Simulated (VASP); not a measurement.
All values below come from LDA (Ceperley-Alder, Perdew-Zunger), VASP's LDA PAW potentials (set 64) (plane waves; VASP).

VASP input:

### KPOINTS
```
Automatic mesh
0
Gamma
9 9 2
0 0 0
```

INCAR:
```
SYSTEM  =  Te2W
PREC  =  Accurate; ENCUT  =  400; LREAL  =  .FALSE.
LASPH  =  .TRUE.
EDIFF  =  1E-8; NELM  =  100; ALGO  =  Normal
LMAXMIX  =  6
ISMEAR  =  0; SIGMA  =  0.01
IBRION  =  8; NSW  =  1
LWAVE  =  .FALSE.; LCHARG  =  .FALSE.
LEPSILON  =  .TRUE.
```

**POSCAR**
```
Te2W
1
    3.4776605836    -0.0000000406    -0.0000000000
   -1.7388298635     3.0117422467     0.0000000000
   -0.0000000000    -0.0000000000    13.8242508404
W Te
2 4
Direct
  0.3333330000   0.6666670000   0.2500000000
  0.6666670000   0.3333330000   0.7500000000
  0.3333330000   0.6666670000   0.6192670139
  0.6666670000   0.3333330000   0.1192670139
  0.6666670000   0.3333330000   0.3807329861
  0.3333330000   0.6666670000   0.8807329861
```

POTCAR, in this order: W_sv Te (LDA.64 set). Program: vasp_std.

What VASP printed:

File OUTCAR:
```


 HEAD OF MICROSCOPIC STATIC DIELECTRIC TENSOR (INDEPENDENT PARTICLE, excluding Hartree and local field effects)
 ------------------------------------------------------
          20.131478     0.000003    -0.000000
           0.000003    20.131475     0.000000
           0.000000     0.000000    14.601659
 ------------------------------------------------------

 MACROSCOPIC STATIC DIELECTRIC TENSOR (including local field effects in DFT)
 ------------------------------------------------------
          19.199071     0.000003     0.000000
           0.000003    19.199069     0.000000
          -0.000000     0.000000    11.363908
 ------------------------------------------------------

 PIEZOELECTRIC TENSOR (including local field effects)  for field in x, y, z        (e  Angst)
          XX          YY          ZZ          XY          YZ          ZX
  --------------------------------------------------------------------------------
  x     0.00000     0.00000     0.00000     0.00000     0.00000     0.00000
  y     0.00000     0.00000     0.00000     0.00000     0.00000     0.00000
  z     0.00000     0.00000     0.00000     0.00000     0.00000     0.00000

 PIEZOELECTRIC TENSOR (including local field effects)  for field in x, y, z        (C/m^2)
          XX          YY          ZZ          XY          YZ          ZX
  --------------------------------------------------------------------------------
  x     0.00000     0.00000     0.00000     0.00000     0.00000     0.00000
  y     0.00000     0.00000     0.00000     0.00000     0.00000     0.00000
  z     0.00000     0.00000     0.00000     0.00000     0.00000     0.00000

 BORN EFFECTIVE CHARGES (including local field effects) (in |e|, cummulative output)
 ---------------------------------------------------------------------------------
 ion    1
    1    -2.76809    -0.00000     0.00000
    2    -0.00000    -2.76809     0.00000
    3    -0.00000     0.00000    -1.57255
 ion    2
    1    -2.76809    -0.00000     0.00000
    2    -0.00000    -2.76809     0.00000
    3    -0.00000     0.00000    -1.57255
 ion    3
    1     1.38404     0.00000    -0.00000
    2     0.00000     1.38404    -0.00000
    3    -0.00000    -0.00000     0.78628
 ion    4
    1     1.38404     0.00000     0.00000
    2     0.00000     1.38404     0.00000
    3     0.00000     0.00000     0.78628
 ion    5
    1     1.38404     0.00000    -0.00000
    2     0.00000     1.38404    -0.00000
    3    -0.00000    -0.00000     0.78628
 ion    6
    1     1.38404     0.00000     0.00000
    2     0.00000     1.38404     0.00000
    3     0.00000     0.00000     0.78628

   1 f  =    7.422930 THz    46.639647 2PiTHz  247.602305 cm-1    30.698759 meV

   2 f  =    7.315476 THz    45.964488 2PiTHz  244.017997 cm-1    30.254362 meV

   3 f  =    5.952885 THz    37.403081 2PiTHz  198.566880 cm-1    24.619144 meV

   4 f  =    5.952884 THz    37.403076 2PiTHz  198.566851 cm-1    24.619141 meV

   5 f  =    5.949226 THz    37.380092 2PiTHz  198.444835 cm-1    24.604013 meV

   6 f  =    5.949226 THz    37.380087 2PiTHz  198.444806 cm-1    24.604009 meV

   7 f  =    5.493167 THz    34.514588 2PiTHz  183.232339 cm-1    22.717904 meV

   8 f  =    5.396296 THz    33.905928 2PiTHz  180.001060 cm-1    22.317277 meV

   9 f  =    3.750943 THz    23.567873 2PiTHz  125.118005 cm-1    15.512649 meV

  10 f  =    3.750943 THz    23.567869 2PiTHz  125.117987 cm-1    15.512646 meV

  11 f  =    3.675949 THz    23.096672 2PiTHz  122.616476 cm-1    15.202499 meV

  12 f  =    3.675949 THz    23.096668 2PiTHz  122.616458 cm-1    15.202496 meV

  13 f  =    1.032661 THz     6.488398 2PiTHz   34.445853 cm-1     4.270739 meV

  14 f  =    0.775449 THz     4.872292 2PiTHz   25.866208 cm-1     3.207000 meV

  15 f  =    0.775449 THz     4.872292 2PiTHz   25.866205 cm-1     3.206999 meV

  16 f/i=    0.001480 THz     0.009300 2PiTHz    0.049370 cm-1     0.006121 meV

  17 f/i=    0.001480 THz     0.009300 2PiTHz    0.049370 cm-1     0.006121 meV

  18 f/i=    0.002327 THz     0.014620 2PiTHz    0.077616 cm-1     0.009623 meV

 MACROSCOPIC STATIC DIELECTRIC TENSOR IONIC CONTRIBUTION
 ------------------------------------------------------
           1.236127     0.000000     0.000000
           0.000000     1.236127    -0.000000
           0.000000    -0.000000     0.264118
 ------------------------------------------------------

 ELASTIC MODULI CONTR FROM IONIC RELAXATION (kBar)
 Direction    XX          YY          ZZ          XY          YZ          ZX
 --------------------------------------------------------------------------------
 XX        -392.7734   -232.3131   -765.8883     -0.0001     -0.0000     -0.0000
 YY        -232.3131   -392.7733   -765.8882     -0.0001      0.0000      0.0000
 ZZ        -765.8883   -765.8882  -1876.8119     -0.0001      0.0000     -0.0000
 XY          -0.0001     -0.0001     -0.0001    -80.2301     -0.0000     -0.0000
 YZ          -0.0000      0.0000      0.0000     -0.0000   -885.8904     -0.0001
 ZX           0.0000     -0.0000     -0.0000     -0.0000     -0.0001   -696.4352
 --------------------------------------------------------------------------------
...
```
(Selected blocks of OUTCAR.)

File OUTCAR:
```
 val. band max:        8.3367187351   @ k =   0.3333   0.3333   0.0000

 cond. band min:       9.1813733923   @ k =   0.2222   0.2222   0.0000


 Fermi energy:         8.4674573119

 k-point     1 :       0.0000    0.0000    0.0000
  band No.  band energies     occupation
      1     -65.1787      2.00000
      2     -65.1787      2.00000
      3     -29.6965      2.00000
      4     -29.6964      2.00000
      5     -29.6025      2.00000
      6     -29.6025      2.00000
      7     -29.6025      2.00000
      8     -29.6025      2.00000
      9      -5.2799      2.00000
     10      -4.9575      2.00000
     11      -4.2007      2.00000
     12      -3.6320      2.00000
     13       1.6804      2.00000
     14       3.0981      2.00000
     15       4.8413      2.00000
     16       6.3819      2.00000
     17       6.3819      2.00000
     18       6.4006      2.00000
     19       6.4006      2.00000
     20       7.1284      2.00000
     21       7.3306      2.00000
     22       7.3306      2.00000
     23       7.3773      2.00000
     24       7.3774      2.00000
     25       7.8821      2.00000
     26       8.3291      2.00000
     27      11.4173      0.00000
     28      11.4173      0.00000
     29      11.5524      0.00000
     30      11.5536      0.00000
     31      11.6303      0.00000

 k-point     2 :       0.1111   -0.0000    0.0000
  band No.  band energies     occupation
      1     -65.1782      2.00000
      2     -65.1782      2.00000
      3     -29.6933      2.00000
      4     -29.6932      2.00000
      5     -29.6178      2.00000
      6     -29.6177      2.00000
      7     -29.6061      2.00000
      8     -29.6061      2.00000
      9      -5.0875      2.00000
     10      -4.7654      2.00000
     11      -4.0664      2.00000
     12      -3.5164      2.00000
     13       1.9025      2.00000
     14       3.3139      2.00000
     15       4.7663      2.00000
     16       5.8996      2.00000
     17       5.9445      2.00000
...
```

The dielectric response may not be converged in the k-mesh; for small gaps it tends to come out too large. Unless said otherwise, spin-orbit coupling is left out, though it shifts the bands of the heavy elements here.

The structure was generated: Te2W was put into the 2H-MoS2 type (P6_3/mmc), which need not be its known phase. It was relaxed first, which changed the volume by -19 %.
